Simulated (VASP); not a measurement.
# Al15ZnN16 (a cell with a defect) in VASP: settings compared

Aim: see how the results for Al15ZnN16 (a cell with a defect) move with the level of theory and the settings. Levels: PBE, HSE06. Tasks: single point.

Everything below comes from runs of VASP 6.6.1. Logs are shortened: lines on timing, memory, paths and dates and some standing lists are left out, and cuts for length are marked.

## Step 1: The cell of the first run

The cell holds a defect, 32 atoms: a = 7.566 Å, b = 7.566 Å, c = 7.566 Å, α = 109.47°, β = 109.47°, γ = 109.47°.

## Step 2: Single point, PBE

INCAR

```
PREC = Accurate
ENCUT = 520
EDIFF = 1E-7
ISMEAR = 0
SIGMA = 0.01
LREAL = Auto
LASPH = True
NELM = 60
ALGO = Normal
ISIF = 2
LWAVE = False
LCHARG = False
GGA = PE
NBANDS = 90
NELECT = 138.0
LUSENCCL = False
```

KPOINTS

```
regular mesh
0
Gamma
  2 2 2
```

POSCAR

```
Al15ZnN16
1.0
   -4.3679871192      4.3679871192     -4.3679871192
    4.3679871192      4.3679871192      4.3679871192
    4.3679871192     -4.3679871192     -4.3679871192
Zn Al N
1 15 16
Direct
    0.0000000000      0.0000000000      0.0000000000
    0.2508012641      0.4999555282      0.2508012641
    0.5000000000      0.0000000000      0.5000000000
    0.7508457359      0.5000444718      0.7508457359
    0.7491987359      0.2491542641      0.0000000000
    0.0000000000      0.7491987359      0.2491542641
    0.2508012641      0.2508012641      0.4999555282
    0.5000444718      0.7508457359      0.7508457359
    0.5000000000      0.5000000000      0.0000000000
    0.7491987359      0.0000000000      0.2491542641
    0.0000000000      0.5000000000      0.5000000000
    0.2491542641      0.0000000000      0.7491987359
    0.2491542641      0.7491987359      0.0000000000
    0.4999555282      0.2508012641      0.2508012641
    0.7508457359      0.7508457359      0.5000444718
    0.0000000000      0.2491542641      0.7491987359
    0.0000000000      0.7339550235      0.0000000000
    0.2660449765      0.2660449765      0.2660449765
    0.5007395916      0.7517476518      0.5007395916
    0.7489919398      0.2482523482      0.7489919398
    0.7339550235      0.0000000000      0.0000000000
    0.0000000000      0.4992604084      0.2510080602
    0.2510080602      0.0000000000      0.4992604084
    0.5007395916      0.5007395916      0.7517476518
    0.4992604084      0.2510080602      0.0000000000
    0.7489919398      0.7489919398      0.2482523482
    0.0000000000      0.2510080602      0.4992604084
    0.2482523482      0.7489919398      0.7489919398
    0.2510080602      0.4992604084      0.0000000000
    0.4992604084      0.0000000000      0.2510080602
    0.7517476518      0.5007395916      0.5007395916
    0.0000000000      0.0000000000      0.7339550235
```

Potentials or basis: VASP PAW PBE potentials, release 64 (Zn, Al, N).

The run is started by

```console
$ cat potpaw_PBE.64/Zn/POTCAR potpaw_PBE.64/Al/POTCAR potpaw_PBE.64/N/POTCAR > POTCAR
$ mpirun -np 1 vasp_std > vasp.out
```

OUTCAR:

```text
PREC = Accurate
   ENCUT = 520
   EDIFF = 1E-7
   ISMEAR = 0
   LREAL = Auto
   LASPH = True
   NELM = 60
   ISIF = 2
   GGA = PE
   NELECT = 138.0

 ion  position               nearest neighbor table
   1  0.000  0.000  0.000-  17 2.01  18 2.01  21 2.01  32 2.01   7 3.09   8 3.09  10 3.09  12 3.09
                            13 3.09  14 3.09  15 3.09  16 3.09   2 3.09   4 3.09   5 3.09   6 3.09
   2  0.251  0.500  0.251-  18 1.85  19 1.90  22 1.90  29 1.90   7 3.08  14 3.08   1 3.09  11 3.09
                             9 3.09   3 3.09  13 3.09  15 3.09   8 3.09   6 3.09  16 3.10   5 3.10
   3  0.500  0.000  0.500-  19 1.88  20 1.88  23 1.88  30 1.88  15 3.09  16 3.09   5 3.09   7 3.09
                             8 3.09  14 3.09  13 3.09   6 3.09   4 3.09  10 3.09   2 3.09  12 3.09
   4  0.751  0.500  0.751-  17 1.85  20 1.90  24 1.90  31 1.90   6 3.08  13 3.08   1 3.09  11 3.09
                             9 3.09   3 3.09  14 3.09   5 3.09   7 3.09  16 3.09   8 3.10  15 3.10
   5  0.749  0.249  0.000-  21 1.85  25 1.90  22 1.90  20 1.90   8 3.08  10 3.08   1 3.09  11 3.09
                             3 3.09   9 3.09  14 3.09   6 3.09   4 3.09  12 3.09   2 3.10  16 3.10
   6  0.000  0.749  0.249-  17 1.85  22 1.90  26 1.90  23 1.90   4 3.08  13 3.08   1 3.09   3 3.09
                             9 3.09  11 3.09  15 3.09   5 3.09  12 3.09   2 3.09  10 3.10   7 3.10
   7  0.251  0.251  0.500-  18 1.85  24 1.90  23 1.90  27 1.90   2 3.08  14 3.08   1 3.09  11 3.09
                             3 3.09   9 3.09   4 3.09  12 3.09   8 3.09  16 3.09   6 3.10  10 3.10
   8  0.500  0.751  0.751-  21 1.85  28 1.90  24 1.90  19 1.90   5 3.08  10 3.08   1 3.09   9 3.09
                             3 3.09  11 3.09   2 3.09   7 3.09  13 3.09  12 3.09  15 3.10   4 3.10
   9  0.500  0.500  0.000-  24 1.88  26 1.88  25 1.88  29 1.88  10 3.09  12 3.09   4 3.09   6 3.09
[... 17 lines left out ...]
  19  0.501  0.752  0.501-   3 1.88   2 1.90   8 1.90  15 1.90
  20  0.749  0.248  0.749-   3 1.88   4 1.90   5 1.90  16 1.90
  21  0.734  0.000  0.000-   8 1.85   5 1.85  10 1.85   1 2.01
  22  0.000  0.499  0.251-  11 1.88   6 1.90   5 1.90   2 1.90
[... 8 lines left out ...]
  31  0.752  0.501  0.501-  11 1.88  14 1.90   4 1.90  15 1.90
  32  0.000  0.000  0.734-  15 1.85  12 1.85  16 1.85   1 2.01

  LATTYP: Found a body centered cubic cell.
 ALAT       =     8.7359742384

  Lattice vectors:

 A1 = (  -4.3679871192,   4.3679871192,  -4.3679871192)
 A2 = (   4.3679871192,   4.3679871192,   4.3679871192)
 A3 = (   4.3679871192,  -4.3679871192,  -4.3679871192)

Analysis of symmetry for initial positions (statically):
=====================================================================
 Subroutine PRICEL returns:
 Original cell was already a primitive cell.

 Routine SETGRP: Setting up the symmetry group for a
 body centered cubic supercell.

 Subroutine GETGRP returns: Found 24 space group operations
 (whereof 24 operations were pure point group operations)
 out of a pool of 48 trial point group operations.

The static configuration has the point symmetry T_d .

Analysis of symmetry for dynamics (positions and initial velocities):
=====================================================================
 Subroutine PRICEL returns:
 Original cell was already a primitive cell.

 Routine SETGRP: Setting up the symmetry group for a
 body centered cubic supercell.

 Subroutine GETGRP returns: Found 24 space group operations
 (whereof 24 operations were pure point group operations)
 out of a pool of 48 trial point group operations.

The dynamic configuration has the point symmetry T_d .

 Subroutine INISYM returns: Found 24 space group operations
 (whereof 24 operations are pure point group operations),
 and found     1 'primitive' translations

----------------------------------------------------------------------------------------

                                     Primitive cell

  volume of cell :     333.3527

  direct lattice vectors                    reciprocal lattice vectors
    -4.367987119  4.367987119 -4.367987119     0.000000000  0.114469202 -0.114469202
     4.367987119  4.367987119  4.367987119     0.114469202  0.114469202  0.000000000
     4.367987119 -4.367987119 -4.367987119     0.114469202  0.000000000 -0.114469202

  length of vectors
     7.565575617  7.565575617  7.565575617     0.161883898  0.161883898  0.161883898

  position of ions in fractional coordinates (direct lattice)
     0.000000000  0.000000000  0.000000000
     0.250801264  0.499955528  0.250801264
     0.500000000  0.000000000  0.500000000
     0.750845736  0.500044472  0.750845736
     0.749198736  0.249154264  0.000000000
     0.000000000  0.749198736  0.249154264
[... 24 lines left out ...]
     0.751747652  0.500739592  0.500739592
     0.000000000  0.000000000  0.733955024

  ion indices of the primitive-cell ions
   primitive index   ion index
                 1           1
                 2           2
                 3           3
                 4           4
                 5           5
                 6           6
[... 24 lines left out ...]
                31          31
                32          32

----------------------------------------------------------------------------------------

 KPOINTS: regular mesh

Automatic generation of k-mesh.
 Grid dimensions read from file:
 generate k-points for:    2    2    2

 Generating k-lattice:

  Cartesian coordinates                     Fractional coordinates (reciprocal lattice)
     0.000000000  0.057234601 -0.057234601     0.500000000  0.000000000  0.000000000
     0.057234601  0.057234601  0.000000000     0.000000000  0.500000000  0.000000000
     0.057234601  0.000000000 -0.057234601     0.000000000  0.000000000  0.500000000

  Length of vectors
     0.080941949  0.080941949  0.080941949

  Shift w.r.t. Gamma in fractional coordinates (k-lattice)
     0.000000000  0.000000000  0.000000000

 Subroutine IBZKPT returns following result:
 ===========================================

 Found      3 irreducible k-points:

 Following reciprocal coordinates:
            Coordinates               Weight
  0.000000  0.000000  0.000000      1.000000
  0.500000  0.000000  0.000000      6.000000
  0.500000  0.500000  0.500000      1.000000
   k-points           NKPTS =      3   k-points in BZ     NKDIM =      3   number of bands    NBANDS=     90
   number of dos      NEDOS =    301   number of ions     NIONS =     32
   total plane-waves  NPLWV = 175616
   dimension x,y,z NGX =    56 NGY =   56 NGZ =   56
   dimension x,y,z NGXF=   112 NGYF=  112 NGZF=  112
   ions per type =               1  15  16
   NGX,Y,Z   is equivalent  to a cutoff of  12.31, 12.31, 12.31 a.u.
   NGXF,Y,Z  is equivalent  to a cutoff of  24.61, 24.61, 24.61 a.u.
 SYSTEM =  unknown system
   PREC   = accura    normal or accurate (medium, high low for compatibility)
   ISTART =      0    job   : 0-new  1-cont  2-samecut
   ICHARG =      2    charge: 1-file 2-atom 10-const
   ISPIN  =      1    spin polarized calculation?
   LNONCOLLINEAR =      F non collinear calculations
   LSORBIT =      F    spin-orbit coupling
   LASPH  =      T    aspherical Exc in radial PAW
   ENCUT  =  520.0 eV  38.22 Ry    6.18 a.u.  14.07 14.07 14.07*2*pi/ulx,y,z
   NELM   =     60;   NELMIN=  2; NELMDL= -5     # of ELM steps
   EDIFF  = 0.1E-06   stopping-criterion for ELM
   LREAL  =      T    real-space projection
   EDIFFG = 0.1E-05   stopping-criterion for IOM
   NSW    =      0    number of steps for IOM
   IBRION =     -1    ionic relax: 0-MD 1-quasi-New 2-CG
   NFREE  =      0    steps in history (QN), initial steepest desc. (CG)
   ISIF   =      2    stress and relaxation
   ISYM   =      2    0-nonsym 1-usesym 2-fastsym
   POTIM  = 0.5000    time-step for ionic-motion
   TEBEG  =    0.0;   TEEND  =   0.0 temperature during run
   PSTRESS=    0.0 pullay stress
   NELECT =     138.0000    total number of electrons
   NUPDOWN=      -1.0000    fix difference up-down
   EMIN   =  10.00;   EMAX   =-10.00  energy-range for DOS
   EFERMI =   0.00;   METHOD = LEGACY
   ISMEAR =     0;   SIGMA  =   0.01  broadening in eV -4-tet -1-fermi 0-gaus
   EFERMI_NEDOS =   21; number of points for ismear=-14 and -15
   IALGO  =     38    algorithm
   IMIX   =      4    mixing-type and parameters
     AMIX     =   0.40;   BMIX     =  1.00
     AMIX_MAG =   1.60;   BMIX_MAG =  1.00
  volume/ion in A,a.u.               =      10.42        70.30
  Fermi-wavevector in a.u.,A,eV,Ry     =   1.220112  2.305678 20.254644  1.488674
  Thomas-Fermi vector in A             =   2.355341
   LORBIT       =      0    0 simple, 1 ext, 2 COOP (PROOUT), +10 PAW based schemes
   GGA     = PE    functional components
   LHFCALC =     F    Hartree Fock is set to
   AEXX    =    0.0000 exact exchange contribution
   IVDW    =     0    specifies the selected vdW correction
   LEPSILON=     F    determine dielectric tensor
   LRPA    =     F    only Hartree local field effects (RPA)
 non-spin polarized calculation
 Gauss-broadening in eV      SIGMA  =   0.01
  energy-cutoff  :      520.00
  volume of cell :      333.35
 maximum number of plane-waves:      8992
   NGX = 29   NGY = 29   NGZ = 29

 number of electron     137.9999999 magnetization

 Free energy of the ion-electron system (eV)
  ---------------------------------------------------
  ext. energy  EPLUGINS =         0.00000000
  ---------------------------------------------------
  free energy    TOTEN  =      -224.13031231 eV

  energy without entropy =     -224.13031231  energy(sigma->0) =     -224.13031231

 E-fermi :   6.2163     XC(G=0): -11.0282

 val. band max:        6.1616780035   @ k =   0.0000   0.0000   0.0000
 cond. band min:       9.1892175666   @ k =   0.0000   0.0000   0.0000
 fundamental gap:      3.0275395631
 Fermi energy:         6.2163403108

 k-point     1 :       0.0000    0.0000    0.0000
  band No.  band energies     occupation
      1      -9.2877      2.00000
      2      -7.4681      2.00000
      3      -7.4681      2.00000
      4      -7.4393      2.00000
      5      -7.4393      2.00000
      6      -7.4393      2.00000
[... 241 lines left out ...]
     80      11.9768      0.00000
     81      11.9768      0.00000
 [bands above 81 left out]

------------------------ aborting loop because EDIFF is reached ----------------------------------------

  FORCE on cell =-STRESS in cart. coord.  units (eV):
  Direction    XX          YY          ZZ          XY          YZ          ZX
  --------------------------------------------------------------------------------------
  -------------------------------------------------------------------------------------
  Total       23.8507604     23.8507604     23.8507604     -0.0000000     -0.0000000     -0.0000000
  in kB      114.6327663    114.6327663    114.6327663     -0.0000000     -0.0000000     -0.0000000
  external PRESSURE =     114.6327663 kB  Pullay stress =       0.0000000 kB

 VOLUME and BASIS-vectors are now :
 -----------------------------------------------------------------------------
  energy-cutoff  :      520.00
  volume of cell :      333.35
      direct lattice vectors                 reciprocal lattice vectors
    -4.367987119  4.367987119 -4.367987119     0.000000000  0.114469202 -0.114469202
     4.367987119  4.367987119  4.367987119     0.114469202  0.114469202  0.000000000
     4.367987119 -4.367987119 -4.367987119     0.114469202  0.000000000 -0.114469202

 POSITION                                       TOTAL-FORCE (eV/Angst)
 -----------------------------------------------------------------------------------
      0.00000      0.00000      0.00000        -0.000000      0.000000      0.000000
      2.18380      2.18380     -0.00719        -0.007213     -0.007213      0.000831
      0.00000      0.00000     -4.36799        -0.000000      0.000000      0.000000
      2.18419      2.18419     -4.37518         0.007213      0.007213      0.000831
     -2.18419      4.36079     -2.18419        -0.007213      0.000831     -0.007213
      4.36079      2.18419      2.18419         0.000831      0.007213      0.007213
[... 24 lines left out ...]
      1.09082      3.28362     -3.28362        -0.005673     -0.002465      0.002465
      3.20591     -3.20591     -3.20591        -0.023300      0.023300      0.023300
 -----------------------------------------------------------------------------------
    total drift:                                0.000006      0.000006     -0.000006

  FREE ENERGIE OF THE ION-ELECTRON SYSTEM (eV)
  ---------------------------------------------------
  free  energy   TOTEN  =      -224.1303123136 eV

  energy  without entropy=     -224.1303123136  energy(sigma->0) =     -224.13031231
```

It took 67 s on 1 × NVIDIA H100 80GB with 1 thread of AMD EPYC 7R13 (Zen 3), shared host; peak memory 1.4 GiB.

What came out:

```
Free energy   : -224.1303 eV
Largest force : 0.040 eV/Å
```

Forces in eV/Å, atoms in the order of the input:
```
Zn   0.000  0.000  0.000
Al  -0.007 -0.007  0.001
Al   0.000  0.000  0.000
Al   0.007  0.007  0.001
Al  -0.007  0.001 -0.007
Al   0.001  0.007  0.007
Al  -0.007 -0.001  0.007
Al  -0.001  0.007 -0.007
Al   0.000  0.000  0.000
Al  -0.007  0.007 -0.001
Al   0.000  0.000  0.000
Al   0.007 -0.007 -0.001
Al   0.007  0.001  0.007
Al  -0.001 -0.007  0.007
Al   0.007 -0.001 -0.007
Al   0.001 -0.007 -0.007
N   -0.023 -0.023 -0.023
N    0.023  0.023 -0.023
N   -0.002 -0.002  0.006
N    0.002  0.002  0.006
N    0.023 -0.023  0.023
N    0.006  0.002  0.002
N    0.002 -0.002 -0.006
N   -0.002 -0.006  0.002
N   -0.002  0.006 -0.002
N    0.002 -0.006 -0.002
N    0.006 -0.002 -0.002
N   -0.006  0.002 -0.002
N    0.002  0.006  0.002
N   -0.002  0.002 -0.006
N   -0.006 -0.002  0.002
N   -0.023  0.023  0.023
```

Caveat: the k points lie up to 0.51 Å⁻¹ apart; the cell carries a net charge on a neutralising background, which shifts energy and pressure; the cell is charged against a uniform background, so pressure and absolute levels hang on convention.

[end of part 1 of 2]
